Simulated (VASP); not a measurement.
Method: PBE GGA, VASP's PBE PAW potentials (set 64) (plane waves; VASP 6.6.1).

Input for VASP

**POSCAR**
```
MnF2
4.873060
  1.0000000000   0.0000000000   0.0000000000
  0.0000000000   1.0000000000   0.0000000000
  0.0000000000   0.0000000000   0.6793329038
Mn F
2 4
Direct
  0.5000000000   0.5000000000   0.5000000000
  0.0000000000   0.0000000000   0.0000000000
  0.6951700000   0.6951700000   0.0000000000
  0.3048300000   0.3048300000   0.0000000000
  0.8048300000   0.1951700000   0.5000000000
  0.1951700000   0.8048300000   0.5000000000
```

**INCAR**
```
# general
SYSTEM   =  MnF2
PREC     =  Accurate
ENCUT    =  400   # plane-wave cut-off (eV)
LREAL    =  .False.
LASPH    =  .True.

# electronic loop
EDIFF    =  1E-6
NELM     =  100
ALGO     =  Normal   # blocked Davidson
LMAXMIX  =  4   # l cut-off of mixed one-centre charges

# smearing
ISMEAR   =  -1   # Fermi-Dirac
SIGMA    =  0.02

# functional
GGA      =  PE

# spin
ISPIN    =  2

# ions
ISIF     =  2

# output
LWAVE    =  .False.
LCHARG   =  .False.
LORBIT   =  11
```

File KPOINTS:
```
Automatic mesh
0
Gamma
4 4 5
0 0 0
```

POTCAR, in this order: Mn_pv F (PBE.64 set). Program: vasp_std. The INCAR's line for the spin-polarised start is left out here.

Output of the run:

File OSZICAR:
```
       N       E                     dE             d eps       ncg     rms          rms(c)
DAV:   1     0.607048490451E+03    0.60705E+03   -0.27114E+04  2760   0.142E+03
DAV:   2     0.118274210593E+02   -0.59522E+03   -0.56026E+03  2860   0.446E+02
DAV:   3    -0.417341106432E+02   -0.53562E+02   -0.52979E+02  2816   0.148E+02
DAV:   4    -0.426086347713E+02   -0.87452E+00   -0.87220E+00  2832   0.206E+01
DAV:   5    -0.426197913232E+02   -0.11157E-01   -0.11155E-01  2728   0.243E+00    0.218E+01
DAV:   6    -0.392924823612E+02    0.33273E+01   -0.19697E+01  3044   0.336E+01    0.164E+01
DAV:   7    -0.393602818142E+02   -0.67799E-01   -0.13945E+00  2624   0.961E+00    0.111E+01
DAV:   8    -0.393135588365E+02    0.46723E-01   -0.15604E-01  2724   0.335E+00    0.554E+00
DAV:   9    -0.393536158112E+02   -0.40057E-01   -0.35773E-02  2676   0.188E+00    0.922E-01
DAV:  10    -0.393536274666E+02   -0.11655E-04   -0.11517E-02  2840   0.691E-01    0.162E-01
DAV:  11    -0.393540515897E+02   -0.42412E-03   -0.58068E-04  2688   0.168E-01    0.850E-02
DAV:  12    -0.393542815554E+02   -0.22997E-03   -0.11283E-04  2644   0.729E-02    0.347E-02
DAV:  13    -0.393543225973E+02   -0.41042E-04   -0.21918E-05  2744   0.376E-02    0.135E-02
DAV:  14    -0.393543248215E+02   -0.22242E-05   -0.29223E-06  2256   0.107E-02    0.869E-03
DAV:  15    -0.393543250075E+02   -0.18600E-06   -0.94963E-07  1612   0.637E-03
   1 F= -.39354325E+02 E0= -.39354325E+02  d E =-.313105E-10  mag=    10.0000
```

File OUTCAR:
```
------------------------ aborting loop because EDIFF is reached ----------------------------------------
  FORCE on cell =-STRESS in cart. coord.  units (eV):
  Direction    XX          YY          ZZ          XY          YZ          ZX
  --------------------------------------------------------------------------------------
  Total       -3.0213380     -3.0213380     -2.7844198     -0.0000000      0.0000000      0.0000000
  in kB      -61.5774871    -61.5774871    -56.7488904     -0.0000000      0.0000000      0.0000000
  external PRESSURE =     -59.9679549 kB  Pullay stress =       0.0000000 kB
  volume of cell :       78.61
      direct lattice vectors                 reciprocal lattice vectors
     4.873060000  0.000000000  0.000000000     0.205209868  0.000000000  0.000000000
     0.000000000  4.873060000  0.000000000     0.000000000  0.205209868  0.000000000
     0.000000000  0.000000000  3.310430000     0.000000000  0.000000000  0.302075561
 POSITION                                       TOTAL-FORCE (eV/Angst)
 -----------------------------------------------------------------------------------
      2.43653      2.43653      1.65522         0.000000      0.000000      0.000000
      0.00000      0.00000      0.00000         0.000000      0.000000      0.000000
      3.38761      3.38761      0.00000         0.021203      0.021203      0.000000
      1.48545      1.48545      0.00000        -0.021203     -0.021203     -0.000000
      3.92198      0.95108      1.65522        -0.021203      0.021203      0.000000
      0.95108      3.92198      1.65522         0.021203     -0.021203      0.000000
 -----------------------------------------------------------------------------------
    total drift:                               -0.000000      0.000000     -0.000000
  FREE ENERGIE OF THE ION-ELECTRON SYSTEM (eV)
  ---------------------------------------------------
  free  energy   TOTEN  =       -39.3543250075 eV

  energy  without entropy=      -39.3543250074  energy(sigma->0) =      -39.35432501

 total charge

# of ion       s       p       d       tot
------------------------------------------
    1        0.164   6.146   4.948  11.258
    2        0.164   6.146   4.948  11.258
    3        1.770   4.388   0.000   6.157
    4        1.770   4.388   0.000   6.157
    5        1.770   4.388   0.000   6.157
    6        1.770   4.388   0.000   6.157
--------------------------------------------------
tot          7.407  29.842   9.897  47.145

 magnetization (x)

# of ion       s       p       d       tot
------------------------------------------
    1        0.024   0.021   4.545   4.591
    2        0.024   0.021   4.545   4.591
    3        0.009   0.081   0.000   0.090
    4        0.009   0.081   0.000   0.090
    5        0.009   0.081   0.000   0.090
    6        0.009   0.081   0.000   0.090
--------------------------------------------------
tot          0.084   0.368   9.091   9.543
```
(Selected blocks of OUTCAR.)

### OUTCAR
```
 val. band max:        3.4114373079   @ k =   0.0000   0.0000   0.0000

 cond. band min:       4.5237979932   @ k =   0.0000   0.0000   0.0000


 Fermi energy:         3.7890978566

 spin component 1

 k-point     1 :       0.0000    0.0000    0.0000
  band No.  band energies     occupation
      1     -46.7807      1.00000
      2     -46.7807      1.00000
      3     -46.7191      1.00000
      4     -46.7191      1.00000
      5     -46.7175      1.00000
      6     -46.7155      1.00000
      7     -21.3296      1.00000
      8     -20.8230      1.00000
      9     -20.7622      1.00000
     10     -20.7622      1.00000
     11      -4.9502      1.00000
     12      -4.0881      1.00000
     13      -3.4490      1.00000
     14      -3.2557      1.00000
     15      -3.2557      1.00000
     16      -2.8280      1.00000
     17      -2.8066      1.00000
     18      -2.8066      1.00000
     19      -1.8881      1.00000
     20      -1.4696      1.00000
     21      -1.4696      1.00000
     22      -1.1645      1.00000
     23       0.9079      1.00000
     24       0.9860      1.00000
     25       1.0459      1.00000
     26       1.1290      1.00000
     27       1.1290      1.00000
     28       1.6358      1.00000
     29       1.8365      1.00000
     30       2.8285      1.00000
     31       2.8285      1.00000
     32       3.4114      1.00000
     33       4.5238      0.00000
     34       9.8928      0.00000
     35       9.8928      0.00000
     36      11.1999      0.00000

 k-point     2 :       0.2500    0.0000    0.0000
  band No.  band energies     occupation
      1     -46.7807      1.00000
      2     -46.7807      1.00000
      3     -46.7194      1.00000
      4     -46.7193      1.00000
      5     -46.7174      1.00000
      6     -46.7159      1.00000
      7     -21.2624      1.00000
      8     -20.9034      1.00000
      9     -20.7640      1.00000
     10     -20.7591      1.00000
...
```

At this cut-off the stress carries a Pulay error, which pulls relaxed volumes low. The run starts with the two Mn moments parallel and ends ferromagnetic, so the energy and band edges are those of that order; real rutile MnF2 orders antiferromagnetically. Other spin orders were not tried in this run.

The structure comes from a computed database's MnF2 entry (P4_2/mnm); how it stands against other phases isn't given here. The cell was not relaxed at this level.
